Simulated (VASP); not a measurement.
# NaI (P4/nmm) in VASP: vibrations by perturbation theory with PBEsol

Aim: the vibrations by perturbation theory of NaI with PBEsol.

Everything below comes from runs of VASP 6.6.1. Logs are shortened: lines on timing, memory, paths and dates and some standing lists are left out, and cuts for length are marked.

## Step 1: The cell of the first run

Symmetry: P4/nmm, No. 129, tetragonal system. Conventional cell: a = 5.572 Å, b = 5.572 Å, c = 4.372 Å, α = 90.00°, β = 90.00°, γ = 90.00°. Within 4.1 Å of Na (site symmetry -4m2) lie 8 I at 3.11 to 4.08 Å and 4 Na at 3.94 Å. I (site symmetry 4mm) has 8 Na at 3.11 to 4.08 Å and 6 I at 4.25 to 4.37 Å within 4.4 Å.

## Step 2: Vibrations by perturbation theory, PBEsol

INCAR

```
SYSTEM = NaI
ALGO = Normal ; EDIFF = 1E-8
ENCUT = 520 ; GGA = PS
IBRION = 8 ; ISIF = 2
ISMEAR = 0 ; LASPH = .TRUE.
LCHARG = .TRUE. ; LEPSILON = .TRUE.
LREAL = .FALSE. ; LWAVE = .FALSE.
NBANDS = 22 ; NELM = 60
NSW = 1 ; PREC = Accurate
SIGMA = 0.01
```

KPOINTS

```
k-points
0
G
  4 4 6
  0 0 0
```

POSCAR

```
NaI
1.0
    5.5724438201      0.0000000000      0.0000000000
    0.0000000000      5.5724438201      0.0000000000
    0.0000000000      0.0000000000      4.3715403242
Na I
2 2
Direct
    0.5000000000      0.5000000000      0.0000000000
    0.0000000000      0.0000000000      0.0000000000
    0.0000000000      0.5000000000      0.6816572239
    0.5000000000      0.0000000000      0.3183427761
```

Potentials or basis: VASP PAW PBE potentials, release 64 (Na_pv, I).

Started as:

```bash
cat potpaw_PBE.64/Na_pv/POTCAR potpaw_PBE.64/I/POTCAR > POTCAR
mpirun -np 1 vasp_std > vasp.out
```

OUTCAR:

```text
SYSTEM = NaI
   EDIFF = 1E-8
   ENCUT = 520
   GGA = PS
   IBRION = 8
   ISIF = 2
   ISMEAR = 0
   LASPH = .TRUE.
   LEPSILON = .TRUE.
   LREAL = .FALSE.
   NELM = 60
   NSW = 1
   PREC = Accurate

 ion  position               nearest neighbor table
   1  0.500  0.500  0.000-   3 3.11   4 3.11   4 3.11   3 3.11
   2  0.000  0.000  0.000-   3 3.11   4 3.11   3 3.11   4 3.11
   3  0.000  0.500  0.682-   1 3.11   2 3.11   2 3.11   1 3.11
   4  0.500  0.000  0.318-   1 3.11   2 3.11   1 3.11   2 3.11

  LATTYP: Found a simple tetragonal cell.
 ALAT       =     5.5724438201
 C/A-ratio  =     0.7844924894

  Lattice vectors:

 A1 = (   5.5724438201,   0.0000000000,   0.0000000000)
 A2 = (   0.0000000000,   5.5724438201,   0.0000000000)
 A3 = (   0.0000000000,   0.0000000000,   4.3715403242)

Analysis of symmetry for initial positions (statically):
=====================================================================
 Subroutine PRICEL returns:
 Original cell was already a primitive cell.

 Routine SETGRP: Setting up the symmetry group for a
 simple tetragonal supercell.

 Subroutine GETGRP returns: Found 16 space group operations
 (whereof  8 operations were pure point group operations)
 out of a pool of 16 trial point group operations.

The static configuration has the point symmetry D_2d.
 The point group associated with its full space group is D_4h.

Analysis of symmetry for dynamics (positions and initial velocities):
=====================================================================
 Subroutine PRICEL returns:
 Original cell was already a primitive cell.

 Routine SETGRP: Setting up the symmetry group for a
 simple tetragonal supercell.

 Subroutine GETGRP returns: Found 16 space group operations
 (whereof  8 operations were pure point group operations)
 out of a pool of 16 trial point group operations.

The dynamic configuration has the point symmetry D_2d.
 The point group associated with its full space group is D_4h.

 Subroutine INISYM returns: Found 16 space group operations
 (whereof  8 operations are pure point group operations),
 and found     1 'primitive' translations

----------------------------------------------------------------------------------------

                                     Primitive cell

  volume of cell :     135.7456

  direct lattice vectors                    reciprocal lattice vectors
     5.572443820  0.000000000  0.000000000     0.179454479  0.000000000  0.000000000
     0.000000000  5.572443820  0.000000000     0.000000000  0.179454479  0.000000000
     0.000000000  0.000000000  4.371540324     0.000000000  0.000000000  0.228752322

  length of vectors
     5.572443820  5.572443820  4.371540324     0.179454479  0.179454479  0.228752322

  position of ions in fractional coordinates (direct lattice)
     0.500000000  0.500000000  0.000000000
     0.000000000  0.000000000  0.000000000
     0.000000000  0.500000000  0.681657224
     0.500000000  0.000000000  0.318342776

  ion indices of the primitive-cell ions
[... 790 lines left out ...]
    -0.00018  0.00000  0.00000
     0.00000 -0.00018  0.00000
     0.00000  0.00000 -0.00011

[... ionic steps 4 to 9 ...]

--------------------------------------- Ionic step       10  -------------------------------------------

------------------------ aborting loop because EDIFF is reached ----------------------------------------

[... ionic steps 11 to 11 ...]

--------------------------------------- Ionic step       12  -------------------------------------------

 Free energy of the ion-electron system (eV)
  ---------------------------------------------------
  ---------------------------------------------------
  free energy    TOTEN  =        -0.08412023 eV

  energy without entropy =       -0.08412023

------------------------ aborting loop because EDIFF is reached ----------------------------------------

 INTERNAL STRAIN TENSOR  FOR ION    3  DIRECTION 3   (eV/Angst):
 -----------------------------------------------------------------------------
     1.53656  0.00000  0.00000
     0.00000  1.53656  0.00000
     0.00000  0.00000  1.93373

 MACROSCOPIC STATIC DIELECTRIC TENSOR (including local field effects in DFT)
 ------------------------------------------------------
           3.474339     0.000000     0.000000
           0.000000     3.474339     0.000000
           0.000000    -0.000000     3.515327
 ------------------------------------------------------

 PIEZOELECTRIC TENSOR (including local field effects)  for field in x, y, z        (e  Angst)
          XX          YY          ZZ          XY          YZ          ZX
  --------------------------------------------------------------------------------
  x     0.00000     0.00000     0.00000     0.00000     0.00000     0.00000
  y     0.00000     0.00000     0.00000     0.00000     0.00000     0.00000
  z     0.00000     0.00000     0.00000     0.00000     0.00000     0.00000

 PIEZOELECTRIC TENSOR (including local field effects)  for field in x, y, z        (C/m^2)
          XX          YY          ZZ          XY          YZ          ZX
  --------------------------------------------------------------------------------
  x     0.00000     0.00000     0.00000     0.00000     0.00000     0.00000
  y     0.00000     0.00000     0.00000     0.00000     0.00000     0.00000
  z     0.00000     0.00000     0.00000     0.00000     0.00000     0.00000

 BORN EFFECTIVE CHARGES (including local field effects) (in |e|, cummulative output)
 ---------------------------------------------------------------------------------
 ion    1
    1     1.21266     0.00000     0.00000
    2     0.00000     1.21266     0.00000
    3     0.00000     0.00000     1.12587
 ion    2
    1     1.21266     0.00000    -0.00000
    2     0.00000     1.21266     0.00000
    3     0.00000     0.00000     1.12587
 ion    3
    1    -1.21266     0.00000     0.00000
    2     0.00000    -1.21266     0.00000
    3     0.00000     0.00000    -1.12587
 ion    4
    1    -1.21266     0.00000     0.00000
    2     0.00000    -1.21266    -0.00000
    3     0.00000     0.00000    -1.12587

 INTERNAL STRAIN TENSOR FOR ION    4 for displacements in x,y,z  (eV/Angst):
          X           Y           Z          XY          YZ          ZX
  --------------------------------------------------------------------------------
  x     0.00000     0.00000     0.00000     0.00000     0.00000    -1.69518
  y     0.00000     0.00000     0.00000     0.00000    -1.60697     0.00000
  z    -1.53656    -1.53656    -1.93373     0.00000     0.00000     0.00000

 SECOND DERIVATIVES (NOT SYMMETRIZED)
 ------------------------------------
               1X          1Y          1Z          2X          2Y          2Z          3X          3Y          3Z          4X          4Y          4Z
  1X    -1.388203    0.000000    0.000000    0.216825    0.000000    0.000000    1.146671    0.000000    0.000000    0.024707    0.000000    0.000000
  1Y     0.000000   -1.388203    0.000000    0.000000    0.216825    0.000000    0.000000    0.024707    0.000000    0.000000    1.146671    0.000000
  1Z     0.000000    0.000000   -0.488942    0.000000    0.000000   -0.083874    0.000000    0.000000    0.286408    0.000000    0.000000    0.286408
  2X     0.216825    0.000000    0.000000   -1.388203    0.000000    0.000000    0.024707    0.000000    0.000000    1.146671    0.000000    0.000000
  2Y     0.000000    0.216825    0.000000    0.000000   -1.388203    0.000000    0.000000    1.146671    0.000000    0.000000    0.024707    0.000000
  2Z     0.000000    0.000000   -0.083874    0.000000    0.000000   -0.488942    0.000000    0.000000    0.286408    0.000000    0.000000    0.286408
  3X     1.168046    0.000000    0.000000    0.043918    0.000000    0.000000   -1.898438    0.000000    0.000000    0.686473    0.000000    0.000000
  3Y     0.000000    0.043918    0.000000    0.000000    1.168046    0.000000    0.000000   -1.898438    0.000000    0.000000    0.686473    0.000000
  3Z     0.000000    0.000000    0.286433    0.000000    0.000000    0.286433    0.000000    0.000000   -0.926138    0.000000    0.000000    0.353272
  4X     0.043918    0.000000    0.000000    1.168046    0.000000    0.000000    0.686473    0.000000    0.000000   -1.898438    0.000000    0.000000
  4Y     0.000000    1.168046    0.000000    0.000000    0.043918    0.000000    0.000000    0.686473    0.000000    0.000000   -1.898438    0.000000
  4Z     0.000000    0.000000    0.286433    0.000000    0.000000    0.286433    0.000000    0.000000    0.353272    0.000000    0.000000   -0.926138

 Eigenvectors and eigenvalues of the dynamical matrix
 ----------------------------------------------------

   1 f  =    4.349175 THz    27.326675 2PiTHz  145.072877 cm-1    17.986736 meV
             X         Y         Z           dx          dy          dz
      2.786222  2.786222  0.000000    -0.641143   -0.173975    0.000000
      0.000000  0.000000  0.000000     0.641143    0.173975    0.000000
      0.000000  2.786222  2.979892     0.233762   -0.063431   -0.000000
      2.786222  0.000000  1.391648    -0.233762    0.063431    0.000000
[... 71 lines left out ...]
  12 f/i=    0.023878 THz     0.150030 2PiTHz    0.796487 cm-1     0.098752 meV
             X         Y         Z           dx          dy          dz
      2.786222  2.786222  0.000000     0.169710    0.223913    0.000000
      0.000000  0.000000  0.000000     0.169710    0.223913    0.000000
      0.000000  2.786222  2.979892     0.391955    0.517139    0.000000
      2.786222  0.000000  1.391648     0.391955    0.517139    0.000000

--------------------------------------------------------------------------------------------------------

 MACROSCOPIC STATIC DIELECTRIC TENSOR IONIC CONTRIBUTION
 ------------------------------------------------------
           3.289488    -0.000000     0.000000
          -0.000000     3.289488     0.000000
           0.000000     0.000000     5.899433
 ------------------------------------------------------

 ELASTIC MODULI CONTR FROM IONIC RELAXATION (kBar)
 Direction    XX          YY          ZZ          XY          YZ          ZX
 --------------------------------------------------------------------------------
 XX        -312.9597    225.8361    -54.8216      0.0000     -0.0000     -0.0000
 YY         225.8361   -312.9597    -54.8216      0.0000      0.0000      0.0000
 ZZ         -54.8216    -54.8216    -68.9917      0.0000      0.0000      0.0000
 XY           0.0000      0.0000      0.0000      0.0000      0.0000      0.0000
 YZ          -0.0000      0.0000      0.0000      0.0000    -52.7268      0.0000
 ZX          -0.0000      0.0000      0.0000      0.0000      0.0000    -54.1063
 --------------------------------------------------------------------------------

 PIEZOELECTRIC TENSOR IONIC CONTR  for field in x, y, z        (C/m^2)
          XX          YY          ZZ          XY          YZ          ZX
  --------------------------------------------------------------------------------
  x    -0.00000     0.00000    -0.00000     0.00000    -0.00000    -0.00000
  y    -0.00000     0.00000    -0.00000     0.00000     0.00000     0.00000
  z    -0.00000    -0.00000    -0.00000     0.00000     0.00000     0.00000
```

Run time: 34 min. Hardware: 1 thread of AMD EPYC 7R43 (Zen 3), shared host; peak memory 0.51 GiB.

What came out:

```
Electronic dielectric tensor (diagonal)                 : 3.47, 3.47, 3.52
Born charges (mean of the diagonal)                     : Na +1.18; I -1.18 e
Highest phonon frequency at Γ, LO-TO splitting left out : 145 cm⁻¹
```

Phonon frequencies in cm⁻¹ (negative: imaginary):
| q point | frequencies |
| --- | --- |
| (0.000, 0.000, 0.000) | -1 -1 0 52 59 59 69 89 128 128 145 145 |

Electronic dielectric tensor:
```
3.47 0.00 0.00
0.00 3.47 0.00
0.00 0.00 3.52
```

Born effective charge tensors (e):
atom 1, Na
```
1.21 0.00 0.00
0.00 1.21 0.00
0.00 0.00 1.13
```
atom 2, Na
```
1.21 0.00 0.00
0.00 1.21 0.00
0.00 0.00 1.13
```
atom 3, I
```
-1.21  0.00  0.00
 0.00 -1.21  0.00
 0.00  0.00 -1.13
```
atom 4, I
```
-1.21  0.00  0.00
 0.00 -1.21  0.00
 0.00  0.00 -1.13
```

Caveat: spin-orbit coupling is left out, which moves the levels of the heavy elements.
